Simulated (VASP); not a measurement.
# TaCd3 (I4/mmm) in VASP: notebook

One crystal, TaCd3, is run at these levels: PBE; tasks: single point, relaxation of cell and atoms.

Everything below comes from runs of VASP 6.6.1. Logs are shortened: lines on timing, memory, paths and dates and some standing lists are left out, and cuts for length are marked.

## 1. The structure

Symmetry: I4/mmm, No. 139, tetragonal system. The conventional cell has a = 4.297 Å, b = 4.297 Å, c = 9.599 Å, α = 90.00°, β = 90.00°, γ = 90.00°. Ta (site symmetry 4/mmm) is surrounded by 12 Cd at 3.04 to 3.22 Å. Around Cd (site symmetry 4/mmm) lie 4 Ta at 3.04 Å and 8 Cd at 3.22 Å. Around Cd (site symmetry -4m2) lie 8 Cd at 3.04 to 3.22 Å and 4 Ta at 3.22 Å.

The cell was built by a generator and needn't be a form met in nature.

## 2. Single point, PBE

INCAR

```
SYSTEM = TaCd3
  PREC = Accurate
  ENCUT = 520
  EDIFF = 1E-6
  ISMEAR = 0
  SIGMA = 0.1
  LREAL = .False.
  LASPH = .True.
  NELM = 100
  ALGO = Normal
  ISIF = 2
  LWAVE = .False.
  LCHARG = .False.
  GGA = PE
  NBANDS = 32
```

KPOINTS

```
regular mesh
0
Gamma
  6 6 6
  0 0 0
```

POSCAR

```
TaCd3
1.0
   -2.1486126146      2.1486126146      4.7994983079
    2.1486126146     -2.1486126146      4.7994983079
    2.1486126146      2.1486126146     -4.7994983079
Ta Cd
1 3
Direct
    0.0000000000      0.0000000000      0.0000000000
    0.5000000000      0.5000000000      0.0000000000
    0.2500000000      0.7500000000      0.5000000000
    0.7500000000      0.2500000000      0.5000000000
```

Potentials or basis: VASP PAW PBE potentials, release 64 (Ta_pv, Cd).

Launch:

```
> cat potpaw_PBE.64/Ta_pv/POTCAR potpaw_PBE.64/Cd/POTCAR > POTCAR
> mpirun -np 1 vasp_std > vasp.out
```

OUTCAR:

```text
SYSTEM = TaCd3
   PREC = Accurate
   ENCUT = 520
   EDIFF = 1E-6
   ISMEAR = 0
   LREAL = .False.
   LASPH = .True.
   NELM = 100
   ISIF = 2
   GGA = PE

 ion  position               nearest neighbor table
   1  0.000  0.000  0.000-   2 3.04   2 3.04   2 3.04   2 3.04   4 3.22   3 3.22   4 3.22   3 3.22
                             4 3.22   4 3.22   3 3.22   3 3.22
   2  0.500  0.500  0.000-   1 3.04   1 3.04   1 3.04   1 3.04   4 3.22   3 3.22   4 3.22   4 3.22
                             3 3.22   3 3.22   4 3.22   3 3.22
   3  0.250  0.750  0.500-   4 3.04   4 3.04   4 3.04   4 3.04   2 3.22   1 3.22   2 3.22   2 3.22
                             1 3.22   1 3.22   2 3.22   1 3.22
   4  0.750  0.250  0.500-   3 3.04   3 3.04   3 3.04   3 3.04   2 3.22   1 3.22   2 3.22   1 3.22
                             2 3.22   2 3.22   1 3.22   1 3.22

  LATTYP: Found a body centered tetragonal cell.
 ALAT       =     4.2972252292
 C/A-ratio  =     2.2337662337

  Lattice vectors:

 A1 = (  -2.1486126146,   2.1486126146,   4.7994983079)
 A2 = (   2.1486126146,  -2.1486126146,   4.7994983079)
 A3 = (   2.1486126146,   2.1486126146,  -4.7994983079)

Analysis of symmetry for initial positions (statically):
=====================================================================
 Subroutine PRICEL returns:
 Original cell was already a primitive cell.

 Routine SETGRP: Setting up the symmetry group for a
 body centered tetragonal supercell.

 Subroutine GETGRP returns: Found 16 space group operations
 (whereof 16 operations were pure point group operations)
 out of a pool of 16 trial point group operations.

The static configuration has the point symmetry D_4h.

Analysis of symmetry for dynamics (positions and initial velocities):
=====================================================================
 Subroutine PRICEL returns:
 Original cell was already a primitive cell.

 Routine SETGRP: Setting up the symmetry group for a
 body centered tetragonal supercell.

 Subroutine GETGRP returns: Found 16 space group operations
 (whereof 16 operations were pure point group operations)
 out of a pool of 16 trial point group operations.

The dynamic configuration has the point symmetry D_4h.

 Subroutine INISYM returns: Found 16 space group operations
 (whereof 16 operations are pure point group operations),
 and found     1 'primitive' translations

----------------------------------------------------------------------------------------

                                     Primitive cell
[... 91 lines left out ...]
   LSORBIT =      F    spin-orbit coupling
   LASPH  =      T    aspherical Exc in radial PAW
   ENCUT  =  520.0 eV  38.22 Ry    6.18 a.u.  10.56 10.56 10.56*2*pi/ulx,y,z
   NELM   =    100;   NELMIN=  2; NELMDL= -5     # of ELM steps
   EDIFF  = 0.1E-05   stopping-criterion for ELM
   LREAL  =      F    real-space projection
   EDIFFG = 0.1E-04   stopping-criterion for IOM
   NSW    =      0    number of steps for IOM
   IBRION =     -1    ionic relax: 0-MD 1-quasi-New 2-CG
   NFREE  =      0    steps in history (QN), initial steepest desc. (CG)
   ISIF   =      2    stress and relaxation
   ISYM   =      2    0-nonsym 1-usesym 2-fastsym
   POTIM  = 0.5000    time-step for ionic-motion
   TEBEG  =    0.0;   TEEND  =   0.0 temperature during run
   PSTRESS=    0.0 pullay stress
   NELECT =      47.0000    total number of electrons
   NUPDOWN=      -1.0000    fix difference up-down
   EMIN   =  10.00;   EMAX   =-10.00  energy-range for DOS
   EFERMI =   0.00;   METHOD = LEGACY
   ISMEAR =     0;   SIGMA  =   0.10  broadening in eV -4-tet -1-fermi 0-gaus
   EFERMI_NEDOS =   21; number of points for ismear=-14 and -15
   IALGO  =     38    algorithm
   IMIX   =      4    mixing-type and parameters
     AMIX     =   0.40;   BMIX     =  1.00
     AMIX_MAG =   1.60;   BMIX_MAG =  1.00
  volume/ion in A,a.u.               =      22.16       149.52
  Fermi-wavevector in a.u.,A,eV,Ry     =   1.325104  2.504084 23.890492  1.755902
  Thomas-Fermi vector in A             =   2.454590
   LORBIT       =      0    0 simple, 1 ext, 2 COOP (PROOUT), +10 PAW based schemes
   GGA     = PE    functional components
   LHFCALC =     F    Hartree Fock is set to
   AEXX    =    0.0000 exact exchange contribution
   IVDW    =     0    specifies the selected vdW correction
   LEPSILON=     F    determine dielectric tensor
   LRPA    =     F    only Hartree local field effects (RPA)
 non-spin polarized calculation
 Gauss-broadening in eV      SIGMA  =   0.10
  energy-cutoff  :      520.00
  volume of cell :       88.63
 maximum number of plane-waves:      2408
   NGX = 21   NGY = 21   NGZ = 21

 number of electron      46.9999990 magnetization

 Free energy of the ion-electron system (eV)
  ---------------------------------------------------
  ext. energy  EPLUGINS =         0.00000000
  ---------------------------------------------------
  free energy    TOTEN  =       -11.90283015 eV

  energy without entropy =      -11.87184467  energy(sigma->0) =      -11.88733741

 E-fermi :   2.7962     XC(G=0): -11.0993

 val. band max:        2.7805995367   @ k =   0.3333   0.3333   0.1667
 cond. band min:       2.8097332920   @ k =   0.3333   0.1667  -0.0000
 fundamental gap:      0.0291337553
 Fermi energy:         2.7961997037

 k-point     1 :       0.0000    0.0000    0.0000
  band No.  band energies     occupation
      1     -32.1904      2.00000
      2     -32.1592      2.00000
      3     -32.1592      2.00000
      4      -6.3415      2.00000
      5      -6.1454      2.00000
      6      -6.1138      2.00000
[... 829 lines left out ...]
     31       9.0542      0.00000
     32       9.3064      0.00000

 [... further k-points ...]
[... 5 lines left out ...]
  --------------------------------------------------------------------------------------
  -------------------------------------------------------------------------------------
  Total       -2.7381648     -2.7381648     -3.4447457      0.0000000      0.0000000      0.0000000
  in kB      -49.4991889    -49.4991889    -62.2724102      0.0000000      0.0000000      0.0000000
  external PRESSURE =     -53.7569293 kB  Pullay stress =       0.0000000 kB

 VOLUME and BASIS-vectors are now :
 -----------------------------------------------------------------------------
  energy-cutoff  :      520.00
  volume of cell :       88.63
      direct lattice vectors                 reciprocal lattice vectors
    -2.148612615  2.148612615  4.799498308     0.000000000  0.232708305  0.104177555
     2.148612615 -2.148612615  4.799498308     0.232708305  0.000000000  0.104177555
     2.148612615  2.148612615 -4.799498308     0.232708305  0.232708305  0.000000000

 POSITION                                       TOTAL-FORCE (eV/Angst)
 -----------------------------------------------------------------------------------
      0.00000      0.00000      0.00000        -0.000000      0.000000     -0.000000
      0.00000      0.00000      4.79950        -0.000000      0.000000     -0.000000
      2.14861      0.00000      2.39975         0.000000     -0.000000      0.000000
      0.00000      2.14861      2.39975         0.000000      0.000000      0.000000
 -----------------------------------------------------------------------------------
    total drift:                               -0.000000      0.000000      0.000000

  FREE ENERGIE OF THE ION-ELECTRON SYSTEM (eV)
  ---------------------------------------------------
  free  energy   TOTEN  =       -11.9028301482 eV

  energy  without entropy=      -11.8718446651  energy(sigma->0) =      -11.88733741
```

Wall time 60 s (1 thread of Intel Xeon Platinum 8488C (Sapphire Rapids), shared host); peak memory 0.28 GiB.

Results:

| Quantity | Value |
| --- | --- |
| Free energy | -11.9028 eV |
| Pressure | -5.4 GPa |
| Band gap on the k mesh | none (metal or under the smearing width) |

Spin-orbit coupling is left out, which matters for the levels of Ta.

## 3. Single point, PBE

This run uses another cell than the first one, of 20.35 Å³/atom, 0.919 times its volume.

INCAR

```
SYSTEM = TaCd3
PREC = Accurate
ENCUT = 520
EDIFF = 1E-6
ISMEAR = 0
SIGMA = 0.1
LREAL = .False.
LASPH = .True.
NELM = 100
ALGO = Normal
ISIF = 2
LWAVE = .False.
LCHARG = .True.
GGA = PE
LELF = .True.
LVHAR = .True.
NBANDS = 32
```

KPOINTS is that of step 2.

POSCAR

```
TaCd3
1.0
   -2.1504358846      2.1504358846      4.4014741881
    2.1504358846     -2.1504358846      4.4014741881
    2.1504358846      2.1504358846     -4.4014741881
Ta Cd
1 3
Direct
    0.0000000000      0.0000000000      0.0000000000
    0.5000000000      0.5000000000      0.0000000000
    0.2500000000      0.7500000000      0.5000000000
    0.7500000000      0.2500000000      0.5000000000
```

Potentials or basis: VASP PAW PBE potentials, release 64 (Ta_pv, Cd).

Launch:

```
> cat potpaw_PBE.64/Ta_pv/POTCAR potpaw_PBE.64/Cd/POTCAR > POTCAR
> mpirun -np 1 vasp_std > vasp.out
```

OUTCAR:

```text
SYSTEM = TaCd3
   PREC = Accurate
   ENCUT = 520
   EDIFF = 1E-6
   ISMEAR = 0
   LREAL = .False.
   LASPH = .True.
   NELM = 100
   ISIF = 2
   GGA = PE

 ion  position               nearest neighbor table
   1  0.000  0.000  0.000-   2 3.04   2 3.04   2 3.04   2 3.04   4 3.08   4 3.08   3 3.08   3 3.08
                             4 3.08   3 3.08   4 3.08   3 3.08
   2  0.500  0.500  0.000-   1 3.04   1 3.04   1 3.04   1 3.04   3 3.08   3 3.08   4 3.08   4 3.08
                             4 3.08   3 3.08   4 3.08   3 3.08
   3  0.250  0.750  0.500-   4 3.04   4 3.04   4 3.04   4 3.04   1 3.08   1 3.08   2 3.08   2 3.08
                             2 3.08   1 3.08   2 3.08   1 3.08
   4  0.750  0.250  0.500-   3 3.04   3 3.04   3 3.04   3 3.04   2 3.08   2 3.08   1 3.08   1 3.08
[... 1046 lines left out ...]
  Total        0.1846521      0.1846521      0.2791510      0.0000000      0.0000000      0.0000000
  in kB        3.6337383      3.6337383      5.4933668      0.0000000      0.0000000      0.0000000
  external PRESSURE =       4.2536145 kB  Pullay stress =       0.0000000 kB

 VOLUME and BASIS-vectors are now :
 -----------------------------------------------------------------------------
  energy-cutoff  :      520.00
  volume of cell :       81.42
      direct lattice vectors                 reciprocal lattice vectors
    -2.150435885  2.150435885  4.401474188     0.000000000  0.232511001  0.113598303
     2.150435885 -2.150435885  4.401474188     0.232511001  0.000000000  0.113598303
     2.150435885  2.150435885 -4.401474188     0.232511001  0.232511001  0.000000000

 POSITION                                       TOTAL-FORCE (eV/Angst)
 -----------------------------------------------------------------------------------
      0.00000      0.00000      0.00000        -0.000000     -0.000000      0.000000
      0.00000      0.00000      4.40147        -0.000000     -0.000000      0.000000
      2.15044      0.00000      2.20074         0.000000     -0.000000      0.000000
      0.00000      2.15044      2.20074        -0.000000      0.000000     -0.000000
 -----------------------------------------------------------------------------------
    total drift:                               -0.000000     -0.000000      0.000000

  FREE ENERGIE OF THE ION-ELECTRON SYSTEM (eV)
  ---------------------------------------------------
  free  energy   TOTEN  =       -12.0584946554 eV

  energy  without entropy=      -12.0367447200  energy(sigma->0) =      -12.04761969
```

OSZICAR:

```text
N       E                     dE             d eps       ncg     rms          rms(c)
DAV:   1     0.403614627945E+03    0.40361E+03   -0.24655E+04  1920   0.148E+03
DAV:   2     0.398415740410E-01   -0.40357E+03   -0.38972E+03  2096   0.422E+02
DAV:   3    -0.126867399669E+02   -0.12727E+02   -0.12536E+02  2256   0.812E+01
DAV:   4    -0.127647922724E+02   -0.78052E-01   -0.77964E-01  2040   0.565E+00
DAV:   5    -0.127653056750E+02   -0.51340E-03   -0.51339E-03  2296   0.433E-01    0.107E+01
DAV:   6    -0.121411703120E+02    0.62414E+00   -0.13797E+00  2024   0.942E+00    0.608E+00
DAV:   7    -0.120739786109E+02    0.67192E-01   -0.21392E-01  2128   0.357E+00    0.391E+00
DAV:   8    -0.120596724251E+02    0.14306E-01   -0.47875E-02  2040   0.160E+00    0.705E-01
DAV:   9    -0.120583798240E+02    0.12926E-02   -0.49341E-03  2104   0.561E-01    0.130E-01
DAV:  10    -0.120584775298E+02   -0.97706E-04   -0.29109E-04  2136   0.114E-01    0.347E-02
DAV:  11    -0.120584937212E+02   -0.16191E-04   -0.19631E-05  2160   0.375E-02    0.122E-02
DAV:  12    -0.120584946554E+02   -0.93422E-06   -0.22971E-06  1640   0.119E-02
   1 F= -.12058495E+02 E0= -.12047620E+02  d E =-.217499E-01
```

Wall time 50 s (1 thread of Intel Xeon Platinum 8488C (Sapphire Rapids), shared host); peak memory 0.27 GiB.

What came out:

- Free energy: -12.0585 eV
- Pressure: 0.4 GPa
- Band gap on the k mesh: none (metal or under the smearing width)

Spin-orbit coupling is left out, which matters for the levels of Ta.

(Continued in part 2 of 2.)
